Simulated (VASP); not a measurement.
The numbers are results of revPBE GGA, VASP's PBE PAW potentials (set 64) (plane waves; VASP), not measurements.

A VASP calculation is set up with these files.

KPOINTS:
```
Automatic
0
G
7 7 2
0 0 0
```

INCAR:
```
! general
SYSTEM   =  WSe2
PREC     =  Accurate
ENCUT    =  520
LREAL    =  .False.
LASPH    =  .True.

! electronic loop
EDIFF    =  1E-6
NELM     =  100
ALGO     =  Normal
LMAXMIX  =  6

! smearing
ISMEAR   =  0
SIGMA    =  0.05

! functional
GGA      =  RE

! ions
IBRION   =  2
NSW      =  60
ISIF     =  3
EDIFFG   =  -0.02

! output
LWAVE    =  .False.
LCHARG   =  .False.
```

POSCAR:
```
WSe2
1
    1.6705217204    -2.8934281542     0.0000000000
    1.6705217204     2.8934281542    -0.0000000000
   -0.0000000000     0.0000000000    15.8156665429
W Se
2 4
Direct
  0.3333330000   0.6666670000   0.2500000000
  0.6666670000   0.3333330000   0.7500000000
  0.3333330000   0.6666670000   0.8562663242
  0.6666670000   0.3333330000   0.3562663242
  0.6666670000   0.3333330000   0.1437336758
  0.3333330000   0.6666670000   0.6437336758
```

POTCAR, in this order: W_sv Se (PBE.64 set). Program: vasp_std.

The resulting files:

### OUTCAR
```
 ion  position               nearest neighbor table
   1  0.333  0.667  0.250-   4 2.56   5 2.56   4 2.56   5 2.56   4 2.56   5 2.56
   2  0.667  0.333  0.750-   3 2.56   6 2.56   3 2.56   6 2.56   3 2.56   6 2.56
   3  0.333  0.667  0.856-   2 2.56   2 2.56   2 2.56
   4  0.667  0.333  0.356-   1 2.56   1 2.56   1 2.56
   5  0.667  0.333  0.144-   1 2.56   1 2.56   1 2.56
   6  0.333  0.667  0.644-   2 2.56   2 2.56   2 2.56
  LATTYP: Found a hexagonal cell.
 ALAT       =     3.3410431458
 C/A-ratio  =     4.7337510630
 Subroutine PRICEL returns:
 Original cell was already a primitive cell.
 Subroutine GETGRP returns: Found 24 space group operations
The static configuration has the point symmetry D_3d.
 The point group associated with its full space group is D_6h.
The dynamic configuration has the point symmetry D_3d.
 Subroutine INISYM returns: Found 24 space group operations
 Subroutine IBZKPT returns following result:
 Found     16 irreducible k-points:

 Following reciprocal coordinates:
            Coordinates               Weight
  0.000000  0.000000  0.000000      1.000000
  0.142857 -0.000000  0.000000      6.000000
  0.285714 -0.000000  0.000000      6.000000
  0.428571 -0.000000  0.000000      6.000000
  0.142857  0.142857  0.000000      6.000000
  0.285714  0.142857  0.000000     12.000000
  0.428571  0.142857  0.000000      6.000000
  0.285714  0.285714  0.000000      6.000000
  0.000000  0.000000  0.500000      1.000000
  0.142857 -0.000000  0.500000      6.000000
  0.285714 -0.000000  0.500000      6.000000
  0.428571 -0.000000  0.500000      6.000000
  0.142857  0.142857  0.500000      6.000000
  0.285714  0.142857  0.500000     12.000000
  0.428571  0.142857  0.500000      6.000000
  0.285714  0.285714  0.500000      6.000000
   k-points           NKPTS =     16   k-points in BZ     NKDIM =     16   number of bands    NBANDS=     31
   number of dos      NEDOS =    301   number of ions     NIONS =      6
   total plane-waves  NPLWV =  94080
   dimension x,y,z NGX =    28 NGY =   28 NGZ =  120
   dimension x,y,z NGXF=    56 NGYF=   56 NGZF=  240
   ions per type =               2   4
   PREC   = accura    normal or accurate (medium, high low for compatibility)
   ISTART =      0    job   : 0-new  1-cont  2-samecut
   ICHARG =      2    charge: 1-file 2-atom 10-const
   ISPIN  =      1    spin polarized calculation?
   LNONCOLLINEAR =      F non collinear calculations
   LSORBIT =      F    spin-orbit coupling
   INIWAV =      1    electr: 0-lowe 1-rand  2-diag
   ENCUT  =  520.0 eV  38.22 Ry    6.18 a.u.   6.21  6.21 29.41*2*pi/ulx,y,z
   NELM   =    100;   NELMIN=  2; NELMDL= -5     # of ELM steps
   EDIFF  = 0.1E-05   stopping-criterion for ELM
   LREAL  =      F    real-space projection
   NLSPLINE    = F    spline interpolate recip. space projectors
   LMAXMIX     =    6 max onsite mixed and CHGCAR
   VOSKOWN=      0    Vosko Wilk Nusair interpolation
   EDIFFG = -.2E-01   stopping-criterion for IOM
   NSW    =     60    number of steps for IOM
   NBLOCK =      1;   KBLOCK =     60    inner block; outer block
   IBRION =      2    ionic relax: 0-MD 1-quasi-New 2-CG
   NFREE  =      1    steps in history (QN), initial steepest desc. (CG)
   ISIF   =      3    stress and relaxation
   ISYM   =      2    0-nonsym 1-usesym 2-fastsym
   TEIN   =    0.0    initial temperature
   TEBEG  =    0.0;   TEEND  =   0.0 temperature during run
   SMASS  =  -3.00    Nose mass-parameter (am)
   PSTRESS=    0.0 pullay stress
   NELECT =      52.0000    total number of electrons
   EFERMI =   0.00;   METHOD = LEGACY
   ISMEAR =     0;   SIGMA  =   0.05  broadening in eV -4-tet -1-fermi 0-gaus
   IALGO  =     38    algorithm
   LDIAG  =      T    sub-space diagonalisation (order eigenvalues)
   IMIX   =      4    mixing-type and parameters
...
```

**OSZICAR**
```
...
DAV:   9    -0.412169012630E+02   -0.28853E-06   -0.49319E-06  1136   0.963E-03
   8 F= -.41216901E+02 E0= -.41216901E+02  d E =-.824416E-02
       N       E                     dE             d eps       ncg     rms          rms(c)
DAV:   1    -0.420851158859E+02   -0.86821E+00   -0.39755E+01  1027   0.412E+01    0.642E+00
DAV:   2    -0.414121028732E+02    0.67301E+00   -0.59948E+00  1203   0.154E+01    0.278E+00
DAV:   3    -0.412757027318E+02    0.13640E+00   -0.49276E-01  1179   0.324E+00    0.141E+00
DAV:   4    -0.412262720737E+02    0.49431E-01   -0.11727E-01  1090   0.171E+00    0.936E-01
DAV:   5    -0.412202199646E+02    0.60521E-02   -0.17244E-02  1155   0.654E-01    0.471E-01
DAV:   6    -0.412190622584E+02    0.11577E-02   -0.72886E-03  1204   0.396E-01    0.702E-02
DAV:   7    -0.412190339936E+02    0.28265E-04   -0.81799E-04  1125   0.159E-01    0.484E-02
DAV:   8    -0.412191288742E+02   -0.94881E-04   -0.46674E-04  1024   0.130E-01    0.195E-02
DAV:   9    -0.412191318062E+02   -0.29320E-05   -0.35209E-05  1250   0.209E-02    0.143E-02
DAV:  10    -0.412191324849E+02   -0.67870E-06   -0.15284E-05  1145   0.217E-02    0.722E-03
DAV:  11    -0.412191328438E+02   -0.35889E-06   -0.24278E-06   937   0.103E-02
   9 F= -.41219133E+02 E0= -.41219133E+02  d E =-.104757E-01
       N       E                     dE             d eps       ncg     rms          rms(c)
DAV:   1    -0.412203655168E+02   -0.12330E-02   -0.35520E-02  1048   0.126E+00    0.196E-01
DAV:   2    -0.412196216218E+02    0.74389E-03   -0.50708E-03  1231   0.455E-01    0.824E-02
DAV:   3    -0.412194885011E+02    0.13312E-03   -0.39074E-04  1166   0.923E-02    0.390E-02
DAV:   4    -0.412194358091E+02    0.52692E-04   -0.13710E-04  1104   0.594E-02    0.241E-02
DAV:   5    -0.412194292504E+02    0.65587E-05   -0.14247E-05  1064   0.190E-02    0.116E-02
DAV:   6    -0.412194268707E+02    0.23797E-05   -0.47359E-06  1022   0.123E-02    0.212E-03
DAV:   7    -0.412194266549E+02    0.21579E-06   -0.84976E-07   665   0.629E-03
  10 F= -.41219427E+02 E0= -.41219427E+02  d E =-.293811E-03
       N       E                     dE             d eps       ncg     rms          rms(c)
DAV:   1    -0.412286419362E+02   -0.92151E-02   -0.31891E-01  1048   0.379E+00    0.588E-01
DAV:   2    -0.412219791330E+02    0.66628E-02   -0.46201E-02  1231   0.137E+00    0.248E-01
DAV:   3    -0.412207769706E+02    0.12022E-02   -0.35607E-03  1159   0.279E-01    0.117E-01
DAV:   4    -0.412203040151E+02    0.47296E-03   -0.12459E-03  1111   0.179E-01    0.720E-02
DAV:   5    -0.412202515040E+02    0.52511E-04   -0.12960E-04  1320   0.567E-02    0.351E-02
DAV:   6    -0.412202319083E+02    0.19596E-04   -0.40165E-05  1086   0.297E-02    0.619E-03
DAV:   7    -0.412202295066E+02    0.24017E-05   -0.65235E-06  1018   0.137E-02    0.369E-03
DAV:   8    -0.412202290500E+02    0.45666E-06   -0.33086E-06   856   0.118E-02
  11 F= -.41220229E+02 E0= -.41220229E+02  d E =-.109621E-02
       N       E                     dE             d eps       ncg     rms          rms(c)
DAV:   1    -0.412548189558E+02   -0.34589E-01   -0.12662E+00  1048   0.755E+00    0.118E+00
DAV:   2    -0.412285210372E+02    0.26298E-01   -0.19116E-01  1231   0.274E+00    0.497E-01
DAV:   3    -0.412236858352E+02    0.48352E-02   -0.14626E-02  1159   0.563E-01    0.234E-01
DAV:   4    -0.412217775355E+02    0.19083E-02   -0.50763E-03  1104   0.361E-01    0.143E-01
DAV:   5    -0.412215870974E+02    0.19044E-03   -0.49873E-04  1328   0.111E-01    0.712E-02
DAV:   6    -0.412215085532E+02    0.78544E-04   -0.16740E-04  1221   0.605E-02    0.125E-02
DAV:   7    -0.412214979269E+02    0.10626E-04   -0.27146E-05  1139   0.268E-02    0.774E-03
DAV:   8    -0.412214946241E+02    0.33028E-05   -0.15112E-05   934   0.221E-02    0.212E-03
DAV:   9    -0.412214944057E+02    0.21836E-06   -0.91384E-07   875   0.388E-03
  12 F= -.41221494E+02 E0= -.41221494E+02  d E =-.236156E-02
       N       E                     dE             d eps       ncg     rms          rms(c)
DAV:   1    -0.413538095407E+02   -0.13231E+00   -0.49926E+00  1048   0.150E+01    0.235E+00
DAV:   2    -0.412511949215E+02    0.10261E+00   -0.77245E-01  1231   0.550E+00    0.100E+00
DAV:   3    -0.412316433414E+02    0.19552E-01   -0.61666E-02  1159   0.115E+00    0.469E-01
DAV:   4    -0.412239297420E+02    0.77136E-02   -0.20167E-02  1104   0.717E-01    0.286E-01
DAV:   5    -0.412231971839E+02    0.73256E-03   -0.20019E-03  1336   0.220E-01    0.147E-01
DAV:   6    -0.412228777990E+02    0.31938E-03   -0.74117E-04  1237   0.128E-01    0.256E-02
DAV:   7    -0.412228292041E+02    0.48595E-04   -0.11780E-04  1139   0.555E-02    0.170E-02
DAV:   8    -0.412228060677E+02    0.23136E-04   -0.80994E-05   976   0.483E-02    0.519E-03
DAV:   9    -0.412228055046E+02    0.56316E-06   -0.51695E-06  1146   0.832E-03
  13 F= -.41222806E+02 E0= -.41222806E+02  d E =-.367266E-02
       N       E                     dE             d eps       ncg     rms          rms(c)
DAV:   1    -0.412336540642E+02   -0.10848E-01   -0.41173E-01  1048   0.429E+00    0.663E-01
DAV:   2    -0.412252262989E+02    0.84278E-02   -0.61361E-02  1231   0.155E+00    0.281E-01
DAV:   3    -0.412236587871E+02    0.15675E-02   -0.47054E-03  1159   0.319E-01    0.132E-01
DAV:   4    -0.412230362960E+02    0.62249E-03   -0.16485E-03  1111   0.207E-01    0.817E-02
DAV:   5    -0.412229579307E+02    0.78365E-04   -0.16676E-04  1313   0.629E-02    0.395E-02
DAV:   6    -0.412229220157E+02    0.35915E-04   -0.57827E-05  1093   0.336E-02    0.740E-03
DAV:   7    -0.412229167054E+02    0.53103E-05   -0.90941E-06  1011   0.158E-02    0.442E-03
DAV:   8    -0.412229139316E+02    0.27738E-05   -0.61492E-06   981   0.138E-02    0.118E-03
DAV:   9    -0.412229137934E+02    0.13816E-06   -0.30292E-07   727   0.330E-03
  14 F= -.41222914E+02 E0= -.41222914E+02  d E =-.378095E-02
       N       E                     dE             d eps       ncg     rms          rms(c)
DAV:   1    -0.412319530153E+02   -0.90391E-02   -0.44054E-01  1006   0.404E+00    0.522E-01
DAV:   2    -0.412256742885E+02    0.62787E-02   -0.45058E-02  1171   0.128E+00    0.256E-01
DAV:   3    -0.412245326462E+02    0.11416E-02   -0.25577E-03  1126   0.267E-01    0.138E-01
DAV:   4    -0.412238807121E+02    0.65193E-03   -0.19674E-03  1111   0.202E-01    0.482E-02
DAV:   5    -0.412238454344E+02    0.35278E-04   -0.10550E-04  1246   0.500E-02    0.277E-02
DAV:   6    -0.412238194071E+02    0.26027E-04   -0.21162E-05  1035   0.220E-02    0.904E-03
DAV:   7    -0.412238079559E+02    0.11451E-04   -0.15803E-05   998   0.162E-02    0.397E-03
DAV:   8    -0.412238054908E+02    0.24651E-05   -0.44737E-06  1024   0.110E-02    0.210E-03
DAV:   9    -0.412238052294E+02    0.26144E-06   -0.43937E-07   673   0.398E-03
  15 F= -.41223805E+02 E0= -.41223805E+02  d E =-.891436E-03
       N       E                     dE             d eps       ncg     rms          rms(c)
DAV:   1    -0.412764162060E+02   -0.52611E-01   -0.28165E+00   999   0.102E+01    0.133E+00
DAV:   2    -0.412367308155E+02    0.39685E-01   -0.29143E-01  1163   0.326E+00    0.653E-01
DAV:   3    -0.412294347993E+02    0.72960E-02   -0.16502E-02  1119   0.684E-01    0.354E-01
DAV:   4    -0.412251634388E+02    0.42714E-02   -0.12791E-02  1104   0.511E-01    0.121E-01
DAV:   5    -0.412249951737E+02    0.16827E-03   -0.65689E-04  1246   0.126E-01    0.726E-02
DAV:   6    -0.412248448273E+02    0.15035E-03   -0.13565E-04  1156   0.579E-02    0.240E-02
DAV:   7    -0.412247676171E+02    0.77210E-04   -0.11181E-04  1005   0.419E-02    0.109E-02
DAV:   8    -0.412247476019E+02    0.20015E-04   -0.40219E-05  1028   0.324E-02    0.633E-03
DAV:   9    -0.412247462033E+02    0.13986E-05   -0.41381E-06  1093   0.105E-02    0.159E-03
DAV:  10    -0.412247459885E+02    0.21476E-06   -0.26636E-07   678   0.352E-03
  16 F= -.41224746E+02 E0= -.41224746E+02  d E =-.183220E-02
```

File OUTCAR:
```
------------------------ aborting loop because EDIFF is reached ----------------------------------------
  FORCE on cell =-STRESS in cart. coord.  units (eV):
  Direction    XX          YY          ZZ          XY          YZ          ZX
  --------------------------------------------------------------------------------------
  Total        0.0555942      0.0555942     -0.0427665     -0.0000000      0.0000000     -0.0000000
  in kB        0.5237725      0.5237724     -0.4029181     -0.0000000      0.0000000     -0.0000000
  external PRESSURE =       0.2148756 kB  Pullay stress =       0.0000000 kB
  volume of cell :      170.06
      direct lattice vectors                 reciprocal lattice vectors
     1.670298705 -2.893041881  0.000000000     0.299347655 -0.172828469  0.000000000
     1.670298705  2.893041881 -0.000000000     0.299347655  0.172828469  0.000000000
    -0.000000000 -0.000000000 17.596184215     0.000000000  0.000000000  0.056830503
 POSITION                                       TOTAL-FORCE (eV/Angst)
 -----------------------------------------------------------------------------------
      1.67030      0.96435      4.39905         0.000000      0.000000      0.000000
      1.67030     -0.96435     13.19714         0.000000     -0.000000      0.000000
      1.67030      0.96435     14.87860        -0.000000     -0.000000     -0.010332
      1.67030     -0.96435      6.08050        -0.000000      0.000000     -0.010332
      1.67030     -0.96435      2.71759        -0.000000      0.000000      0.010332
      1.67030      0.96435     11.51568        -0.000000     -0.000000      0.010332
 -----------------------------------------------------------------------------------
    total drift:                               -0.000151      0.001179     -0.000034
  FREE ENERGIE OF THE ION-ELECTRON SYSTEM (eV)
  ---------------------------------------------------
  free  energy   TOTEN  =       -41.2247459885 eV

  energy  without entropy=      -41.2247459885  energy(sigma->0) =      -41.22474599

 reached required accuracy - stopping structural energy minimisation
```
(Selected blocks of OUTCAR.)

CONTCAR:
```
WSe2
   1.00000000000000
     1.6702987054589662   -2.8930418811822407    0.0000000000000000
     1.6702987054589657    2.8930418811822407   -0.0000000000000000
    -0.0000000000000000   -0.0000000000000000   17.5961842148381713
  W               Se
     2     4
Direct
     0.3333330000000032    0.6666669999999968    0.2500000000000000
     0.6666669999999968    0.3333330000000032    0.7500000000000000
     0.3333330000000032    0.6666669999999968    0.8455581002670687
     0.6666669999999968    0.3333330000000032    0.3455581002670686
     0.6666669999999968    0.3333330000000032    0.1544418997329315
     0.3333330000000032    0.6666669999999968    0.6544418997329313
```

### OUTCAR
```
 val. band max:        2.6935473812   @ k =   0.0000   0.0000   0.0000

 cond. band min:       4.6082555477   @ k =   0.1429   0.1429   0.0000


 Fermi energy:         3.0087026924

 k-point     1 :       0.0000    0.0000    0.0000
  band No.  band energies     occupation
      1     -71.2414      2.00000
      2     -71.2413      2.00000
      3     -35.4377      2.00000
      4     -35.4377      2.00000
      5     -35.3564      2.00000
      6     -35.3564      2.00000
      7     -35.3564      2.00000
      8     -35.3564      2.00000
      9     -11.6959      2.00000
     10     -11.6939      2.00000
     11     -10.4871      2.00000
     12     -10.4832      2.00000
     13      -3.1669      2.00000
     14      -3.1307      2.00000
     15       0.5692      2.00000
     16       0.5692      2.00000
     17       0.5693      2.00000
     18       0.5693      2.00000
     19       0.7109      2.00000
     20       0.9047      2.00000
     21       1.6493      2.00000
     22       1.6494      2.00000
     23       1.6496      2.00000
     24       1.6496      2.00000
     25       2.5516      2.00000
     26       2.6935      2.00000
     27       5.7341      0.00000
     28       5.7341      0.00000
     29       5.7345      0.00000
     30       5.7346      0.00000
     31       5.8933      0.00000

 k-point     2 :       0.1429   -0.0000    0.0000
  band No.  band energies     occupation
      1     -71.2398      2.00000
      2     -71.2398      2.00000
      3     -35.4308      2.00000
      4     -35.4308      2.00000
      5     -35.3931      2.00000
      6     -35.3931      2.00000
      7     -35.3651      2.00000
      8     -35.3651      2.00000
      9     -11.4149      2.00000
     10     -11.4130      2.00000
     11     -10.3456      2.00000
     12     -10.3420      2.00000
     13      -2.8056      2.00000
     14      -2.7694      2.00000
     15      -0.2384      2.00000
     16      -0.2381      2.00000
     17       0.1640      2.00000
...
```

Energy and stress use the plane-wave basis of the starting cell. Without a dispersion term in the relaxation, distances and binding between the weakly bound layers, chains or molecules are unreliable, and so is what depends on them. Unless said otherwise, spin-orbit coupling is left out, though it shifts the bands of the heavy elements here. The band edges printed are those on the k-mesh, which misses the K point, where WSe2 layers have band extrema, so the gap between them is too wide.

The compound is WSe2 in the 2H layered structure. This run relaxes it. Symmetry was kept, so distortions that lower it aren't found. The start is the result of an earlier pass. The layers hardly bind at this level: c grows from 15.82 to 17.60 Å in this pass while the energy falls by less than 0.02 eV. The final c is where the stopping criterion was met on a nearly flat energy curve, not a well-determined minimum.
